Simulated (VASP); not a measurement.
Computed with PBE GGA, VASP's PBE PAW potentials (set 64) (plane waves; VASP).

A VASP calculation is set up with these files.

### KPOINTS
```
Automatic mesh
0
Gamma
6 6 4
0 0 0
```

POSCAR:
```
ZrS2
1
    1.8666000000    -3.2330460000     0.0000000000
    1.8666000000     3.2330460000     0.0000000000
    0.0000000000     0.0000000000     5.9364000000
Zr S
1 2
Direct
  0.0000000000   0.0000000000   0.0000000000
  0.3333330000   0.6666670000   0.2500000000
  0.6666670000   0.3333330000   0.7500000000
```

### INCAR
```
! general
SYSTEM  = ZrS2
PREC    = Accurate
ENCUT   = 400
LREAL   = .FALSE.
LASPH   = .TRUE.

! electronic loop
EDIFF   = 1E-6
NELM    = 100
ALGO    = Normal
LMAXMIX = 4

! smearing
ISMEAR  = 0
SIGMA   = 0.05

! functional
GGA     = PE

! ions
ISIF    = 2

! output
LWAVE   = .FALSE.
LCHARG  = .FALSE.
```

POTCAR, in this order: Zr_sv S (PBE.64 set). Program: vasp_std.

What VASP printed:

### OSZICAR
```
       N       E                     dE             d eps       ncg     rms          rms(c)
DAV:   1     0.149021135854E+03    0.14902E+03   -0.10508E+04   768   0.113E+03
DAV:   2    -0.162092893350E+02   -0.16523E+03   -0.16285E+03  1032   0.284E+02
DAV:   3    -0.235768782607E+02   -0.73676E+01   -0.73577E+01  1408   0.590E+01
DAV:   4    -0.236815937907E+02   -0.10472E+00   -0.10470E+00  1056   0.658E+00
DAV:   5    -0.236865588723E+02   -0.49651E-02   -0.49650E-02  1248   0.932E-01    0.147E+01
DAV:   6    -0.214050633737E+02    0.22815E+01   -0.10113E+01   936   0.169E+01    0.769E+00
DAV:   7    -0.213553754132E+02    0.49688E-01   -0.62456E-01  1144   0.481E+00    0.363E+00
DAV:   8    -0.213561636082E+02   -0.78819E-03   -0.96906E-02  1088   0.209E+00    0.697E-01
DAV:   9    -0.213576892907E+02   -0.15257E-02   -0.11260E-02  1056   0.753E-01    0.465E-01
DAV:  10    -0.213580174391E+02   -0.32815E-03   -0.16805E-03  1080   0.308E-01    0.157E-01
DAV:  11    -0.213580142811E+02    0.31581E-05   -0.19629E-04   984   0.812E-02    0.541E-02
DAV:  12    -0.213580430268E+02   -0.28746E-04   -0.73384E-05  1040   0.567E-02    0.281E-02
DAV:  13    -0.213580432686E+02   -0.24183E-06   -0.28978E-06   872   0.105E-02
   1 F= -.21358043E+02 E0= -.21358043E+02  d E =-.383875E-12
```

OUTCAR:
```
------------------------ aborting loop because EDIFF is reached ----------------------------------------
  FORCE on cell =-STRESS in cart. coord.  units (eV):
  Direction    XX          YY          ZZ          XY          YZ          ZX
  --------------------------------------------------------------------------------------
  Total       -1.8024089     -1.8024089     -1.3246460     -0.0000000      0.0000000      0.0000000
  in kB      -40.3039500    -40.3039490    -29.6206178     -0.0000000      0.0000000      0.0000000
  external PRESSURE =     -36.7428389 kB  Pullay stress =       0.0000000 kB
  volume of cell :       71.65
      direct lattice vectors                 reciprocal lattice vectors
     1.866600000 -3.233046000  0.000000000     0.267866710 -0.154652919  0.000000000
     1.866600000  3.233046000  0.000000000     0.267866710  0.154652919  0.000000000
     0.000000000  0.000000000  5.936400000     0.000000000  0.000000000  0.168452261
 POSITION                                       TOTAL-FORCE (eV/Angst)
 -----------------------------------------------------------------------------------
      0.00000      0.00000      0.00000        -0.000000     -0.000000      0.000000
      1.86660      1.07768      1.48410         0.000000     -0.000000     -0.668927
      1.86660     -1.07768      4.45230        -0.000000      0.000000      0.668927
 -----------------------------------------------------------------------------------
    total drift:                               -0.000000      0.000000      0.000000
  FREE ENERGIE OF THE ION-ELECTRON SYSTEM (eV)
  ---------------------------------------------------
  free  energy   TOTEN  =       -21.3580432686 eV

  energy  without entropy=      -21.3580432686  energy(sigma->0) =      -21.35804327
```
(Selected blocks of OUTCAR.)

File OUTCAR:
```
 val. band max:        4.2455471063   @ k =   0.0000   0.0000   0.0000

 cond. band min:       5.0868127350   @ k =   0.5000   0.0000   0.5000


 Fermi energy:         4.4694363055

 k-point     1 :       0.0000    0.0000    0.0000
  band No.  band energies     occupation
      1     -45.0404      2.00000
      2     -23.0588      2.00000
      3     -22.9287      2.00000
      4     -22.9287      2.00000
      5      -8.3039      2.00000
      6      -6.9661      2.00000
      7      -0.0326      2.00000
      8       1.5585      2.00000
      9       1.5585      2.00000
     10       4.0532      2.00000
     11       4.0532      2.00000
     12       4.2455      2.00000
     13       5.7015      0.00000
     14       5.7015      0.00000
     15       6.3822      0.00000
     16       8.7605      0.00000

 k-point     2 :       0.1667    0.0000    0.0000
  band No.  band energies     occupation
      1     -45.0369      2.00000
      2     -23.0480      2.00000
      3     -22.9809      2.00000
      4     -22.9402      2.00000
      5      -8.0604      2.00000
      6      -7.0192      2.00000
      7       0.3211      2.00000
      8       1.3642      2.00000
      9       1.6982      2.00000
     10       2.6916      2.00000
     11       3.5032      2.00000
     12       4.1009      2.00000
     13       5.7088      0.00000
     14       6.3335      0.00000
     15       6.6790      0.00000
     16       8.5423      0.00000

 k-point     3 :       0.3333    0.0000    0.0000
  band No.  band energies     occupation
      1     -45.0298      2.00000
      2     -23.0841      2.00000
      3     -23.0253      2.00000
      4     -22.9629      2.00000
      5      -7.5431      2.00000
      6      -7.1007      2.00000
      7       0.6877      2.00000
      8       1.2714      2.00000
      9       1.5040      2.00000
     10       1.8653      2.00000
     11       3.0164      2.00000
     12       3.1670      2.00000
     13       5.3820      0.00000
...
```

The compound is ZrS2 in the 1T layered structure. The cell was not relaxed at this level.
